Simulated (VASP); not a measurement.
# BaSiGeH (P3m1) in VASP: single point with PBE

Aim: the single point of BaSiGeH with PBE.

Program: VASP 6.6.1. These are calculated values, not measurements. Logs are shortened: lines on timing, memory, paths and dates and some standing lists are left out, and cuts for length are marked.

**1. Starting point**

The structure is trigonal, space group P3m1 (No. 156). Conventional cell: a = 4.341 Å, b = 4.341 Å, c = 5.227 Å, α = 90.00°, β = 90.00°, γ = 120.00°. Si (site symmetry 3m) is surrounded by 1 H at 1.74 Å. Around Ba (site symmetry 3m) lie 3 H at 2.58 Å. Ge (site symmetry 3m) is surrounded by 3 Si at 2.56 to 2.57 Å. Around H (site symmetry 3m) lie 1 Si at 1.74 Å.

The cell was built by a generator and needn't be a form met in nature.

**2. Single point, PBE**

Contents of INCAR:

```
PREC     = Accurate       # precision mode
ENCUT    = 520            # plane-wave cutoff, eV
EDIFF    = 1E-6           # SCF threshold, eV
ISMEAR   = 1              # smearing method
SIGMA    = 0.0982         # smearing width, eV
LREAL    = F              # projectors in reciprocal space
LASPH    = T              # aspherical terms in the spheres
NELM     = 100            # most SCF steps
ALGO     = Fast           # electronic algorithm
ISIF     = 2              # what is computed and relaxed
LWAVE    = F              # write WAVECAR
LCHARG   = F              # write CHGCAR
GGA      = PE             # functional
NBANDS   = 22             # bands
```

Contents of KPOINTS:

```
regular mesh
0
Gamma
  7 7 5
```

Contents of POSCAR:

```
BaSiGeH
1.0
    2.1706570000      3.7596840000      0.0000000000
   -2.1706570000      3.7596840000      0.0000000000
    0.0000000000      0.0000000000      5.2271760000
Si Ba Ge H
1 1 1 1
Direct
    0.6667000000      0.6666000000      0.5506000000
    0.0000000000      0.0000000000      0.0000000000
    0.3333000000      0.3334000000      0.4463000000
    0.6667000000      0.6666000000      0.8830000000
```

Potentials or basis: VASP PAW PBE potentials, release 64 (Si, Ba_sv, Ge_d, H).

Started as:

```
cat potpaw_PBE.64/Si/POTCAR potpaw_PBE.64/Ba_sv/POTCAR potpaw_PBE.64/Ge_d/POTCAR potpaw_PBE.64/H/POTCAR > POTCAR
mpirun -np 1 vasp_std > vasp.out
```

OUTCAR:

```text
PREC = Accurate
   ENCUT = 520
   EDIFF = 1E-6
   ISMEAR = 1
   LREAL = F
   LASPH = T
   NELM = 100
   ISIF = 2
   GGA = PE

 ion  position               nearest neighbor table
   1  0.667  0.667  0.551-   4 1.74   3 2.56   3 2.56   3 2.57   2 3.44   2 3.44   2 3.44   2 3.82
                             2 3.82   2 3.82
   2  0.000  0.000  0.000-   4 2.58   4 2.58   4 2.58   3 3.42   3 3.42   3 3.42   1 3.44   1 3.44
                             1 3.44   1 3.82   1 3.82   1 3.82   3 3.83   3 3.83   3 3.83
   3  0.333  0.333  0.446-   1 2.56   1 2.56   1 2.57   2 3.42   2 3.42   2 3.42   2 3.83   2 3.83
                             2 3.83
   4  0.667  0.667  0.883-   1 1.74   2 2.58   2 2.58   2 2.58

  LATTYP: Found a hexagonal cell.
 ALAT       =     4.3413103542
 C/A-ratio  =     1.2040548990

  Lattice vectors:

 A1 = (   2.1706570000,  -3.7596840000,   0.0000000000)
 A2 = (   2.1706570000,   3.7596840000,   0.0000000000)
 A3 = (   0.0000000000,   0.0000000000,   5.2271760000)

Analysis of symmetry for initial positions (statically):
=====================================================================
 Subroutine PRICEL returns:
 Original cell was already a primitive cell.

 Routine SETGRP: Setting up the symmetry group for a
 hexagonal supercell.

 Subroutine GETGRP returns: Found  2 space group operations
 (whereof  2 operations were pure point group operations)
 out of a pool of 24 trial point group operations.

The static configuration has the point symmetry C_1h.

Analysis of symmetry for dynamics (positions and initial velocities):
=====================================================================
 Subroutine PRICEL returns:
 Original cell was already a primitive cell.

 Routine SETGRP: Setting up the symmetry group for a
 hexagonal supercell.

 Subroutine GETGRP returns: Found  2 space group operations
 (whereof  2 operations were pure point group operations)
 out of a pool of 24 trial point group operations.

The dynamic configuration has the point symmetry C_1h.

 Subroutine INISYM returns: Found  2 space group operations
 (whereof  2 operations are pure point group operations),
 and found     1 'primitive' translations

----------------------------------------------------------------------------------------

                                     Primitive cell

  volume of cell :      85.3178

  direct lattice vectors                    reciprocal lattice vectors
     2.170657000  3.759684000  0.000000000     0.230345006  0.132989900  0.000000000
    -2.170657000  3.759684000  0.000000000    -0.230345006  0.132989900  0.000000000
     0.000000000  0.000000000  5.227176000     0.000000000  0.000000000  0.191307888

  length of vectors
     4.341310354  4.341310354  5.227176000     0.265979577  0.265979577  0.191307888

  position of ions in fractional coordinates (direct lattice)
     0.666700000  0.666600000  0.550600000
     0.000000000  0.000000000  0.000000000
     0.333300000  0.333400000  0.446300000
     0.666700000  0.666600000  0.883000000

  ion indices of the primitive-cell ions
   primitive index   ion index
                 1           1
                 2           2
                 3           3
                 4           4

----------------------------------------------------------------------------------------

 KPOINTS: regular mesh

Automatic generation of k-mesh.
 Grid dimensions read from file:
 generate k-points for:    7    7    5

 Generating k-lattice:

  Cartesian coordinates                     Fractional coordinates (reciprocal lattice)
     0.032906429  0.018998557  0.000000000     0.142857143  0.000000000  0.000000000
    -0.032906429  0.018998557  0.000000000     0.000000000  0.142857143  0.000000000
     0.000000000  0.000000000  0.038261578     0.000000000  0.000000000  0.200000000

  Length of vectors
     0.037997082  0.037997082  0.038261578

  Shift w.r.t. Gamma in fractional coordinates (k-lattice)
     0.000000000  0.000000000  0.000000000

 Subroutine IBZKPT returns following result:
 ===========================================

 Found     72 irreducible k-points:

 Following reciprocal coordinates:
            Coordinates               Weight
  0.000000  0.000000  0.000000      1.000000
  0.142857  0.000000  0.000000      4.000000
  0.000000  0.142857  0.000000      2.000000
  0.285714  0.000000  0.000000      4.000000
  0.000000  0.285714  0.000000      2.000000
  0.428571  0.000000  0.000000      4.000000
[... 16 lines left out ...]
  0.285714  0.285714  0.200000      4.000000
  0.000000  0.285714  0.200000      2.000000
 [... further k-points ...]
   k-points           NKPTS =     72   k-points in BZ     NKDIM =     72   number of bands    NBANDS=     22
   number of dos      NEDOS =    301   number of ions     NIONS =      4
   total plane-waves  NPLWV =  40960
   dimension x,y,z NGX =    32 NGY =   32 NGZ =   40
   dimension x,y,z NGXF=    64 NGYF=   64 NGZF=   80
   ions per type =               1   1   1   1
   NGX,Y,Z   is equivalent  to a cutoff of  12.25, 12.25, 12.72 a.u.
   NGXF,Y,Z  is equivalent  to a cutoff of  24.51, 24.51, 25.44 a.u.
 SYSTEM =  unknown system
   PREC   = accura    normal or accurate (medium, high low for compatibility)
   ISTART =      0    job   : 0-new  1-cont  2-samecut
   ICHARG =      2    charge: 1-file 2-atom 10-const
   ISPIN  =      1    spin polarized calculation?
   LNONCOLLINEAR =      F non collinear calculations
   LSORBIT =      F    spin-orbit coupling
   LASPH  =      T    aspherical Exc in radial PAW
   ENCUT  =  520.0 eV  38.22 Ry    6.18 a.u.   8.07  8.07  9.72*2*pi/ulx,y,z
   NELM   =    100;   NELMIN=  2; NELMDL= -5     # of ELM steps
   EDIFF  = 0.1E-05   stopping-criterion for ELM
   LREAL  =      F    real-space projection
   EDIFFG = 0.1E-04   stopping-criterion for IOM
   NSW    =      0    number of steps for IOM
   IBRION =     -1    ionic relax: 0-MD 1-quasi-New 2-CG
   NFREE  =      0    steps in history (QN), initial steepest desc. (CG)
   ISIF   =      2    stress and relaxation
   ISYM   =      2    0-nonsym 1-usesym 2-fastsym
   POTIM  = 0.5000    time-step for ionic-motion
   TEBEG  =    0.0;   TEEND  =   0.0 temperature during run
   PSTRESS=    0.0 pullay stress
   NELECT =      29.0000    total number of electrons
   NUPDOWN=      -1.0000    fix difference up-down
   EMIN   =  10.00;   EMAX   =-10.00  energy-range for DOS
   EFERMI =   0.00;   METHOD = LEGACY
   ISMEAR =     1;   SIGMA  =   0.10  broadening in eV -4-tet -1-fermi 0-gaus
   EFERMI_NEDOS =   21; number of points for ismear=-14 and -15
   IALGO  =     68    algorithm
   IMIX   =      4    mixing-type and parameters
     AMIX     =   0.40;   BMIX     =  1.00
     AMIX_MAG =   1.60;   BMIX_MAG =  1.00
  volume/ion in A,a.u.               =      21.33       143.94
  Fermi-wavevector in a.u.,A,eV,Ry     =   1.142512  2.159035 17.760157  1.305335
  Thomas-Fermi vector in A             =   2.279210
   LORBIT       =      0    0 simple, 1 ext, 2 COOP (PROOUT), +10 PAW based schemes
   GGA     = PE    functional components
   LHFCALC =     F    Hartree Fock is set to
   AEXX    =    0.0000 exact exchange contribution
   IVDW    =     0    specifies the selected vdW correction
   LEPSILON=     F    determine dielectric tensor
   LRPA    =     F    only Hartree local field effects (RPA)
 non-spin polarized calculation
 RMM-DIIS sequential band-by-band and
 Methfessel and Paxton  Order N= 1 SIGMA  =   0.10
  energy-cutoff  :      520.00
  volume of cell :       85.32
 maximum number of plane-waves:      2314
   NGX = 17   NGY = 17   NGZ = 19

 number of electron      29.0000006 magnetization

 Free energy of the ion-electron system (eV)
  ---------------------------------------------------
  ext. energy  EPLUGINS =         0.00000000
  ---------------------------------------------------
  free energy    TOTEN  =       -16.27694720 eV

  energy without entropy =      -16.27689411  energy(sigma->0) =      -16.27692950

 E-fermi :   4.8176     XC(G=0):  -9.5012

 val. band max:        4.7731570455   @ k =   0.4286   0.1429   0.2000
 cond. band min:       4.8197744276   @ k =  -0.0000  -0.2857   0.4000
 fundamental gap:      0.0466173821
 Fermi energy:         4.8175752769

 k-point     1 :       0.0000    0.0000    0.0000
  band No.  band energies     occupation
      1     -23.5818      2.00000
      2     -19.8875      2.00000
      3     -19.8874      2.00000
      4     -19.8146      2.00000
      5     -19.8146      2.00000
      6     -19.7963      2.00000
[... 14 lines left out ...]
     21       8.1430      0.00000
     22       8.1515      0.00000

 k-point     2 :       0.1429    0.0000    0.0000
  band No.  band energies     occupation
      1     -23.5727      2.00000
      2     -19.8875      2.00000
      3     -19.8868      2.00000
      4     -19.8149      2.00000
      5     -19.8147      2.00000
      6     -19.7959      2.00000
[... 14 lines left out ...]
     21       8.3041      0.00000
     22       8.5124      0.00000

 k-point     3 :       0.0000    0.1429    0.0000
  band No.  band energies     occupation
      1     -23.5727      2.00000
      2     -19.8875      2.00000
      3     -19.8868      2.00000
      4     -19.8148      2.00000
      5     -19.8147      2.00000
      6     -19.7959      2.00000
[... 14 lines left out ...]
     21       8.3041      0.00000
     22       8.5119      0.00000
[... 476 lines left out ...]
 k-point    23 :       0.2857    0.2857    0.2000
  band No.  band energies     occupation
      1     -23.5512      2.00000
      2     -19.8877      2.00000
      3     -19.8854      2.00000
      4     -19.8153      2.00000
      5     -19.8148      2.00000
      6     -19.7950      2.00000
[... 14 lines left out ...]
     21       8.8427      0.00000
     22       9.2805      0.00000

 k-point    24 :       0.0000    0.2857    0.2000
  band No.  band energies     occupation
      1     -23.5512      2.00000
      2     -19.8877      2.00000
      3     -19.8854      2.00000
      4     -19.8152      2.00000
      5     -19.8149      2.00000
      6     -19.7950      2.00000
[... 14 lines left out ...]
     21       9.1311      0.00000
     22      10.0792      0.00000

 [... further k-points ...]
[... 5 lines left out ...]
  --------------------------------------------------------------------------------------
  -------------------------------------------------------------------------------------
  Total        0.7136711      0.7155785     -1.4696000      0.0016532      0.0002455     -0.0004252
  in kB       13.4019823     13.4378011    -27.5975204      0.0310461      0.0046099     -0.0079842
  external PRESSURE =      -0.2525790 kB  Pullay stress =       0.0000000 kB

 VOLUME and BASIS-vectors are now :
 -----------------------------------------------------------------------------
  energy-cutoff  :      520.00
  volume of cell :       85.32
      direct lattice vectors                 reciprocal lattice vectors
     2.170657000  3.759684000  0.000000000     0.230345006  0.132989900  0.000000000
    -2.170657000  3.759684000  0.000000000    -0.230345006  0.132989900  0.000000000
     0.000000000  0.000000000  5.227176000     0.000000000  0.000000000  0.191307888

 POSITION                                       TOTAL-FORCE (eV/Angst)
 -----------------------------------------------------------------------------------
      0.00022      5.01279      2.87808        -0.001486      0.000858     -0.084681
      0.00000      0.00000      0.00000         0.000263     -0.000152      0.053319
     -0.00022      2.50658      2.33289         0.001804     -0.001042      0.622368
      0.00022      5.01279      4.61560        -0.000581      0.000335     -0.591007
 -----------------------------------------------------------------------------------
    total drift:                                0.000020     -0.000057      0.000516

  FREE ENERGIE OF THE ION-ELECTRON SYSTEM (eV)
  ---------------------------------------------------
  free  energy   TOTEN  =       -16.2769471991 eV

  energy  without entropy=      -16.2768941068  energy(sigma->0) =      -16.27692950
```

Run time: 6.4 min. Hardware: 1 thread of AMD EPYC 7R43 (Zen 3), shared host; peak memory 0.27 GiB.

Results:

```yaml
Free_energy: -16.2769 eV
Pressure: 0.0 GPa
Largest_force: 0.622 eV/Å
Band_gap_on_the_k_mesh: none (metal or under the smearing width)
```

Forces in eV/Å, atoms in the order of the input:
```
Si  -0.001  0.001 -0.085
Ba   0.000  0.000  0.053
Ge   0.002 -0.001  0.622
H   -0.001  0.000 -0.591
```
